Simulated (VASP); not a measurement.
Method: optB88-vdW, VASP's PBE PAW potentials (set 64) (plane waves; VASP 6.6.1).

A VASP calculation is set up with these files.

### KPOINTS
```
Automatic mesh
0
Gamma
8 8 8
0 0 0
```

POSCAR:
```
Cu3Au
1.0
  3.7812653219   0.0000000000   0.0000000000
  0.0000000000   3.7812653219   0.0000000000
  0.0000000000   0.0000000000   3.7812653219
Cu Au
3 1
Cartesian
  0.0000000000   1.8906326609   1.8906326609
  1.8906326609   0.0000000000   1.8906326609
  1.8906326609   1.8906326609   0.0000000000
  0.0000000000   0.0000000000   0.0000000000
```

**INCAR**
```
AGGAC = 0.0
ALGO = Normal
EDIFF = 1E-7
ENCUT = 520
GGA = BO
ISIF = 2
ISMEAR = 1
LASPH = .TRUE.
LCHARG = .FALSE.
LMAXMIX = 6
LREAL = .FALSE.
LUSE_VDW = .TRUE.
LWAVE = .FALSE.
NELM = 100
PARAM1 = 0.1833333333
PARAM2 = 0.22
PREC = Accurate
SIGMA = 0.1
SYSTEM = Cu3Au
```

POTCAR, in this order: Cu Au (PBE.64 set). Program: vasp_std.

Output of the run:

OSZICAR:
```
       N       E                     dE             d eps       ncg     rms          rms(c)
DAV:   1     0.368904089404E+03    0.36890E+03   -0.20778E+04  1860   0.274E+03
DAV:   2     0.294974027561E+02   -0.33941E+03   -0.33029E+03  1824   0.448E+02
DAV:   3    -0.406675125547E+01   -0.33564E+02   -0.32132E+02  2312   0.178E+02
DAV:   4    -0.520526549490E+01   -0.11385E+01   -0.11260E+01  2496   0.352E+01
DAV:   5    -0.521814611194E+01   -0.12881E-01   -0.12861E-01  2572   0.333E+00    0.139E+01
DAV:   6    -0.383994491168E+01    0.13782E+01   -0.21630E+01  2072   0.103E+02    0.658E+00
DAV:   7    -0.301196682897E+01    0.82798E+00   -0.54601E+00  2216   0.755E+01    0.454E+00
DAV:   8    -0.299019780703E+01    0.21769E-01   -0.32477E-01  2674   0.821E+00    0.295E+00
DAV:   9    -0.298781648932E+01    0.23813E-02   -0.20969E-01  2818   0.112E+01    0.166E+00
DAV:  10    -0.296772277021E+01    0.20094E-01   -0.10003E-01  2976   0.856E+00    0.164E-01
DAV:  11    -0.296837258521E+01   -0.64981E-03   -0.94333E-03  2630   0.120E+00    0.165E-01
DAV:  12    -0.296825872470E+01    0.11386E-03   -0.28895E-04  2696   0.203E-01    0.515E-02
DAV:  13    -0.296823634868E+01    0.22376E-04   -0.11861E-04  2568   0.107E-01    0.114E-02
DAV:  14    -0.296823605847E+01    0.29021E-06   -0.73118E-06  2392   0.292E-02    0.358E-03
DAV:  15    -0.296823609642E+01   -0.37950E-07   -0.18843E-07  1312   0.540E-03
   1 F= -.29682361E+01 E0= -.29681121E+01  d E =-.372054E-03
```

File OUTCAR:
```
------------------------ aborting loop because EDIFF is reached ----------------------------------------
  FORCE on cell =-STRESS in cart. coord.  units (eV):
  Direction    XX          YY          ZZ          XY          YZ          ZX
  --------------------------------------------------------------------------------------
  Total        0.1055133      0.1055133      0.1055133     -0.0000000     -0.0000000      0.0000000
  in kB        3.1268453      3.1268453      3.1268453     -0.0000000     -0.0000000      0.0000000
  external PRESSURE =       3.1268453 kB  Pullay stress =       0.0000000 kB
  volume of cell :       54.06
      direct lattice vectors                 reciprocal lattice vectors
     3.781265322  0.000000000  0.000000000     0.264461738  0.000000000  0.000000000
     0.000000000  3.781265322  0.000000000     0.000000000  0.264461738  0.000000000
     0.000000000  0.000000000  3.781265322     0.000000000  0.000000000  0.264461738
  FREE ENERGIE OF THE ION-ELECTRON SYSTEM (eV)
  ---------------------------------------------------
  free  energy   TOTEN  =        -2.9682360964 eV

  energy  without entropy=       -2.9678640425  energy(sigma->0) =       -2.96811208
```
(Selected blocks of OUTCAR.)

The compound is Cu3Au in the L1_2 structure. It was relaxed first.
